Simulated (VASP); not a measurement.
Method: PBEsol GGA, VASP's PBE PAW potentials (set 64) (plane waves; VASP).

VASP input:

### KPOINTS
```
kpoints
0
Gamma
 10 10 10
```

### INCAR
```
ALGO  =  Normal
EDIFF  =  1E-7
ENCUT  =  600
GGA  =  PS
ISIF  =  2
ISMEAR  =  0
LASPH  =  T
LCHARG  =  F
LREAL  =  F
LWAVE  =  F
NELM  =  100
PREC  =  Accurate
SIGMA  =  0.05
SYSTEM  =  CaO
```

### POSCAR
```
CaO
1
    0.0000000000     2.3880329525     2.3880329525
    2.3880329525     0.0000000000     2.3880329525
    2.3880329525     2.3880329525     0.0000000000
Ca O
1 1
Direct
  0.0000000000   0.0000000000   0.0000000000
  0.5157033009   0.5157033009   0.4842966991
```

POTCAR, in this order: Ca_sv O (PBE.64 set). Program: vasp_std.

The resulting files:

File OSZICAR:
```
       N       E                     dE             d eps       ncg     rms          rms(c)
DAV:   1     0.139846220163E+03    0.13985E+03   -0.94699E+03  2448   0.153E+03
DAV:   2    -0.758175792240E+01   -0.14743E+03   -0.14004E+03  2832   0.357E+02
DAV:   3    -0.146627800703E+02   -0.70810E+01   -0.70247E+01  3128   0.808E+01
DAV:   4    -0.149273082378E+02   -0.26453E+00   -0.26428E+00  3588   0.138E+01
DAV:   5    -0.149299576461E+02   -0.26494E-02   -0.26493E-02  3044   0.155E+00    0.808E+00
DAV:   6    -0.134730248389E+02    0.14569E+01   -0.74857E+00  2864   0.262E+01    0.358E+00
DAV:   7    -0.134181389031E+02    0.54886E-01   -0.63265E-01  3392   0.803E+00    0.170E+00
DAV:   8    -0.134062348440E+02    0.11904E-01   -0.71495E-02  2664   0.308E+00    0.383E-01
DAV:   9    -0.134043258415E+02    0.19090E-02   -0.19525E-02  3092   0.115E+00    0.131E-01
DAV:  10    -0.134045544769E+02   -0.22864E-03   -0.17740E-03  2728   0.468E-01    0.214E-02
DAV:  11    -0.134045675189E+02   -0.13042E-04   -0.15002E-04  3468   0.118E-01    0.170E-02
DAV:  12    -0.134045634054E+02    0.41136E-05   -0.13870E-05  2956   0.445E-02    0.405E-03
DAV:  13    -0.134045632784E+02    0.12701E-06   -0.22898E-06  3312   0.128E-02    0.487E-04
DAV:  14    -0.134045633054E+02   -0.26995E-07   -0.71721E-08  1780   0.315E-03
   1 F= -.13404563E+02 E0= -.13404563E+02  d E =-.880798E-13
```

### OUTCAR
```
------------------------ aborting loop because EDIFF is reached ----------------------------------------
  FORCE on cell =-STRESS in cart. coord.  units (eV):
  Direction    XX          YY          ZZ          XY          YZ          ZX
  --------------------------------------------------------------------------------------
  Total       -0.0259237     -0.0259237      0.1343244      0.0000000      0.0000000      0.0000000
  in kB       -1.5249528     -1.5249528      7.9015920      0.0000000      0.0000000      0.0000000
  external PRESSURE =       1.6172288 kB  Pullay stress =       0.0000000 kB
  volume of cell :       27.24
      direct lattice vectors                 reciprocal lattice vectors
     0.000000000  2.388032953  2.388032953    -0.209377345  0.209377345  0.209377345
     2.388032953  0.000000000  2.388032953     0.209377345 -0.209377345  0.209377345
     2.388032953  2.388032953  0.000000000     0.209377345  0.209377345 -0.209377345
 POSITION                                       TOTAL-FORCE (eV/Angst)
 -----------------------------------------------------------------------------------
      0.00000      0.00000      0.00000         0.000000      0.000000      0.249260
      2.38803      2.38803      2.46303         0.000000      0.000000     -0.249260
 -----------------------------------------------------------------------------------
    total drift:                                0.000000      0.000000     -0.000170
  FREE ENERGIE OF THE ION-ELECTRON SYSTEM (eV)
  ---------------------------------------------------
  free  energy   TOTEN  =       -13.4045633054 eV

  energy  without entropy=      -13.4045633054  energy(sigma->0) =      -13.40456331
```
(Selected blocks of OUTCAR.)

The compound is CaO in the rock salt structure. This cell was strained or had an atom moved on purpose.
